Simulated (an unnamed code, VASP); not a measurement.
**SrWS3 in two plane-wave programs**

Wanted: the spread between two codes on one cell, functional and k mesh. The cell is generated by rule, not measured, and may not be a known phase. The cell is taken from a series of runs on this material, whose earlier steps may have relaxed, scaled, displaced or heated it; both programs get it as it stands.

Main program and level: unnamed code; plane waves, with VASP 6.6.1 beside it; PBEsol.

The structure was built from a prototype and need not be the compound's stable phase.

## (1) The structure

Symmetry: Pm-3m, No. 221, cubic system. The conventional cell has a = 5.128 Å, b = 5.128 Å, c = 5.128 Å, α = 90.00°, β = 90.00°, γ = 90.00°. Nearest to Sr lie 12 S at 3.63 Å. Nearest to W lie 6 S at 2.56 Å. Nearest to S lie 2 W at 2.56 Å and 4 Sr at 3.63 Å. Farther neighbours and most contacts between anions are not listed.

## (2) the unnamed code: relaxation of cell and atoms, PBEsol

The unnamed code runs on its default PAW (the set named soft_2) files.

The relaxed volume is the usual yardstick between codes: in a stiff, nearly cubic crystal its relative difference is about their pressure difference at one cell divided by the bulk modulus.

The input, input.yaml:

```yaml
crystal:
  lattice:
    - [5.1282, 0.0, 0.0]
    - [0.0, 5.1282, 0.0]
    - [0.0, 0.0, 5.1282]
  atoms:
    - { symbol: Sr, position: [0.0, 0.0, 0.0] }
    - { symbol: W, position: [0.5, 0.5, 0.5] }
    - { symbol: S, position: [0.5, 0.5, 0.0] }
    - { symbol: S, position: [0.5, 0.0, 0.5] }
    - { symbol: S, position: [0.0, 0.5, 0.5] }
kpoints:
  mp_grid: { grid: [4, 4, 4] }
hamiltonian:
  xc: pbesol
scf:
  occupations: { method: fermi_dirac, width: 0.02 }
relax:
  f_tol: 0.01
  max_steps: 80
  cell: {}
output:
  write_density: true
  write_potential: true
  elf: true
  volumetric_format: npy
```

Launch:

```console
$ dft run input.yaml --threads 4 --pin off --max-ram 9216MiB --backend cpu --events-out ev --progress --plain --runs-dir out
```

Numbers of over 12 decimals in the logs are rounded to 6 here.

The log of the run:

```text
Engine: dft, aarch64-unknown-linux-gnu
Pseudopotentials: kind: paw
Pseudopotential: Sr, paw, valence charge 10, recommended cutoff 420 eV (normal), Sr.paw
Pseudopotential: W, paw, valence charge 14, recommended cutoff 420 eV (normal), W.paw
Pseudopotential: S, paw, valence charge 6, recommended cutoff 420 eV (normal), S.paw
Functional definition: PBEsol
  exchange = pbesol_x
  correlation = pbesol_c
Crystal: 5 atoms, lattice volume = 134.864 Å³
Basis set: ecut = 420 eV, 2601 PW (Γ), exchange–correlation on 72×72×72 points (8 copies of the dense FFT grid, shifted against one another)
Bands: 26, of which v1, the nominal top of the filled ones, is band 21 counted from 1 (20 counted from 0)
Symmetry: 48 space group operations
Space group: Pm-3m (ITA 221), of the structure as read, at distance tolerance 5.1e-5 Å
k-points: 10 of 64
Non-local potential: Sr, projectors of the file, l = 0: 3, l = 1: 2, l = 2: 2
Non-local potential: W, projectors of the file, l = 0: 3, l = 1: 2, l = 2: 2, l = 3: 1
Non-local potential: S, projectors of the file, l = 0: 2, l = 1: 2, l = 2: 2
PAW form: soft (Blöchl's): semilocal exchange-correlation on the pseudo side does not see the compensation charge
PAW frozen core: Sr, regenerated for the run's functional, and the local potential with it (the file was generated under x = pbe(κ = 0.804, μ = 0.219515), c = pbe(β = 0.066725))
PAW frozen core: W, regenerated for the run's functional, and the local potential with it (the file was generated under x = pbe(κ = 0.804, μ = 0.219515), c = pbe(β = 0.066725))
PAW frozen core: S, regenerated for the run's functional, and the local potential with it (the file was generated under x = pbe(κ = 0.804, μ = 0.219515), c = pbe(β = 0.066725))
PAW one-centre angular grid: Sr, 110 points (default); XC on 64 Gauss nodes
PAW one-centre angular grid: W, 590 points (default); XC on 64 Gauss nodes
PAW one-centre angular grid: S, 110 points (default); XC on 64 Gauss nodes
Initial density: superposition of atomic densities (neutral atoms: chi_scale 0, normalization atom), corrected by the library's trained network
Initial wavefunctions: pseudopotential atomic-orbital guess
Functional: x = pbesol(κ = 0.804, μ = 0.123457), c = pbesol(β = 0.046)
SCF iter   1: F=—  HF=-16406.237353 eV  |F-HF|=—  |Δ(HF+E_count)|=         —  Δρ=5.88e-3  dr2=7.29e-2  ethr=1.77e-3  ⟨swp⟩=9.2  Hψ=1518  notcnv=0
preconditioner: auto → Kerker (q_TF=auto, 2.246 Å⁻¹)  [metal: Δε(μ)=0.023 eV  Ē_g=6.671 eV  σ=0.020 eV  W_gap=0.28  n_scr=26 (ndim 8)  ℏωp=16.3 eV  f_vac=0.002  D(μ)=12.92/eV (n_scr^D=170)]
SCF iter   2: F=—  HF=-16406.229003 eV  |F-HF|=—  |Δ(HF+E_count)|=   8.35e-3  Δρ=3.07e-3  dr2=1.97e-2  ethr=1.73e-4  ⟨swp⟩=1.5  Hψ=345  notcnv=0  defer=2
SCF iter   3: F=—  HF=-16406.225705 eV  |F-HF|=—  |Δ(HF+E_count)|=   3.30e-3  Δρ=4.00e-4  dr2=3.31e-4  ethr=4.68e-5  ⟨swp⟩=2.1  Hψ=400  notcnv=0  defer=4
SCF iter   4: F=—  HF=-16406.225718 eV  |F-HF|=—  |Δ(HF+E_count)|=   1.31e-5  Δρ=1.08e-4  dr2=3.23e-5  ethr=7.88e-7  ⟨swp⟩=2.0  Hψ=367  notcnv=0  defer=5
SCF iter   5: F=—  HF=-16406.225812 eV  |F-HF|=—  |Δ(HF+E_count)|=   9.37e-5  Δρ=3.12e-5  dr2=4.63e-6  ethr=7.68e-8  ⟨swp⟩=1.6  Hψ=293  notcnv=0  defer=5
SCF iter   6: F=—  HF=-16406.225810 eV  |F-HF|=—  |Δ(HF+E_count)|=   1.17e-6  Δρ=8.20e-6  dr2=1.56e-7  ethr=1.10e-8  ⟨swp⟩=2.1  Hψ=408  notcnv=0  defer=5
SCF iter   7: F=-16406.225810 eV  HF=-16406.225810 eV  |F-HF|=2.76e-10  |Δ(HF+E_count)|=   1.96e-8  Δρ=1.57e-6  dr2=4.60e-9  ethr=2.38e-10  ⟨swp⟩=9.2  Hψ=1780  notcnv=0
SCF 1 converged in 7 iterations: F = -16406.225810 eV  dr2 = 4.60e-9
  greatest PAW one-centre occupation: 1.000 electrons in one spin orbital (limit 2), on the W atom at site 1 (counted from 0), in its partial waves of l = 0
relax step   1: F+E_penalty+E_count = -16406.22581047 eV  Δ(F+E_penalty+E_count) = +0.000e0 eV  max|allowed force component| = 2.658e-29 eV/Å  Δτ_max = 0.0000 Å  P = -14.974 GPa  Ω = 134.864 Å³  (7 SCF iters, dr2 threshold 1.00e-7 eV, accepted)
[...]
relax step   3: F+E_penalty+E_count = -16407.86402719 eV  Δ(F+E_penalty+E_count) = -2.017e-1 eV  max|allowed force component| = 2.051e-29 eV/Å  Δτ_max = 0.0000 Å  P = +6.764 GPa  Ω = 99.137 Å³  energy of the carried Pulay correction = +2.039e-3 eV  (6 SCF iters, dr2 threshold 5.00e-7 eV, accepted)
[...]
relax step   4: F+E_penalty+E_count = -16407.97939729 eV  Δ(F+E_penalty+E_count) = -1.154e-1 eV  max|allowed force component| = 3.447e-29 eV/Å  Δτ_max = 0.0000 Å  P = -0.657 GPa  Ω = 105.660 Å³  energy of the carried Pulay correction = +1.621e-3 eV  (6 SCF iters, dr2 threshold 5.00e-7 eV, accepted)
[...]
relax step   5: F+E_penalty+E_count = -16407.98083231 eV  Δ(F+E_penalty+E_count) = -1.435e-3 eV  max|allowed force component| = 9.401e-30 eV/Å  Δτ_max = 0.0000 Å  P = -0.011 GPa  Ω = 104.996 Å³  energy of the carried Pulay correction = +1.663e-3 eV  (5 SCF iters, dr2 threshold 5.00e-7 eV, accepted)
[...]
relax step   6: F+E_penalty+E_count = -16407.97920609 eV  Δ(F+E_penalty+E_count) = +1.626e-3 eV  max|allowed force component| = 9.795e-30 eV/Å  Δτ_max = 0.0000 Å  P = -0.012 GPa  Ω = 104.996 Å³  stress off target by 1.21e-2 GPa  SCF on the basis re-selected at this cell (its energy is not comparable with the rows above)  (5 SCF iters)
basis re-selected at this cell: Δ(F+E_penalty+E_count) = +1.626e-3 eV, ΔP = -0.001 GPa vs the last step (what re-selecting the basis moved, of the pressure what is left beyond the Pulay correction that the steps carried, after the strain that the cell walked since its last selection, with what the two solves' SCF thresholds leave and, on support functions, any second-order correction that the steps lacked; it is no measure of the basis error at this ecutwfc). The dense FFT grid was sized anew with the basis: this SCF ran on 32×32×32 points, the steps before it on 36×36×36, so part of this shift can come from that change (see relax.cell in the input reference). [rest of the remark cut]
SCF converged after 5 iterations
Free energy (F): -16407.979206 eV
Harris-Foulkes:  -16407.979206 eV  (|F-HF|=3.64e-12)
Internal energy: -16407.962289 eV  (E = F + TS)
E sigma→0 (E₀):  -16407.970747 eV
Entropy (-TS):   -0.016917 eV (-3.383 meV/atom)
Fermi energy:    10.208641 eV
--- Per-component energies (eV) ---
  E_band       = -290.597476
  E_kinetic    = 1020.412924
  E_local      = -2210.268872  (includes V_loc(G=0)·N_el)
  E_nonlocal   = 291.147736
  E_hartree    = 728.243957
  E_xc         = -726.833249
  E_vxc        = -664.384389  (∫ρ·V_xc dr)
  E_paw        = -12833.279099  (= ΣΔE_a)
  E_vpaw       = -183.992557  (= ΣTr[D̂ρ^β])
  E_aug_tail   = -0.000051  (compensation charges beyond the density's cutoff)
  E_ewald      = -2677.927622
  E_core_change = 0.541988  (= ΣΔE_core)
  E_smearing   = -0.016917  (= −TS)
  E_closure    = -0.000000  (closes the sum)
  Σ components = -16407.979206   (vs F -16407.979206, Δ=0.00e0)
--- Forces (eV/Å), atoms counted from 1 ---
  atom   1  Sr    -0.00000000     0.00000000    -0.00000000
  atom   2  W     -0.00000000     0.00000000    -0.00000000
  atom   3  S      0.00000000     0.00000000     0.00000000
  atom   4  S      0.00000000     0.00000000     0.00000000
  atom   5  S      0.00000000     0.00000000    -0.00000000
  max |Σ_I F_I| component: 1.94e-29 eV/Å
--- Stress (GPa, compression-positive) ---
       -0.012054       0.000000      -0.000000
        0.000000      -0.012054       0.000000
       -0.000000       0.000000      -0.012054
  P = ⅓ Tr σ = -0.0121 GPa (-0.121 kbar)
--- Band table (eV; the first three rows and the last of 10) ---
  k-point 0: bands = [... 17 lower, 8.1500, 8.1500, 8.1500, 8.8431, 8.8431, 8.8431, 10.6180, 10.6180, ... 1 higher]
  k-point 1: bands = [... 17 lower, 7.3869, 8.2097, 8.4624, 8.4624, 10.2060, 10.2060, 10.7996, 11.7080, ... 1 higher]
  k-point 2: bands = [... 17 lower, 6.9909, 8.2723, 8.3948, 8.3948, 10.8796, 11.3958, 11.3958, 12.1389, ... 1 higher]
  k-point 9: bands = [... 17 lower, 9.4843, 9.4843, 9.4843, 11.7353, 11.7353, 11.7353, 12.2363, 13.5255, ... 1 higher]
--- Relaxed structure (5 steps of the walk, 5 accepted, 1 SCFs on fresh bases) ---
  F+E_penalty+E_count = -16407.97920609 eV   max|allowed force component| = 9.795e-30 eV/Å   (the final SCF, on the basis selected at the relaxed cell)
  cell:  # Å, volume = 104.9958 Å³
    - [4.717631, 0, 0]
    - [0, 4.717631, 0.0]
    - [0, 0.0, 4.717631]
  atoms:
    - { symbol: Sr, position: [0, 0, 0] }
    - { symbol: W, position: [0.5, 0.5, 0.5] }
    - { symbol: S, position: [0.5, 0.5, 0] }
    - { symbol: S, position: [0.5, 0, 0.5] }
    - { symbol: S, position: [0, 0.5, 0.5] }
```

Run time: 4 s. Hardware: 4 threads of Arm Neoverse V2, shared host; peak memory 0.43 GiB.

In the SCF lines HF is the Harris–Foulkes energy and dr2 the Hartree energy of the density residual, in eV; the loop may stop once dr2 is under the threshold and the program's other checks hold. Hψ counts applications of the Hamiltonian.

[end of part 1 of 2]

[Lines on the potential files, build, host, timing and source positions are cut from VASP's logs without a mark.]

[Logs are printed without paths, hosts, clocks, repeated set-up lines and the standing remarks that a program may print on its own settings, such as how far it seeks lower states.]

[Hosts, paths, dates, database ids (printed as entryN), source tags and the programs' standing remarks are cut or masked in the printed files.]

[VASP runs that did not converge can be left out without a line of their own.]
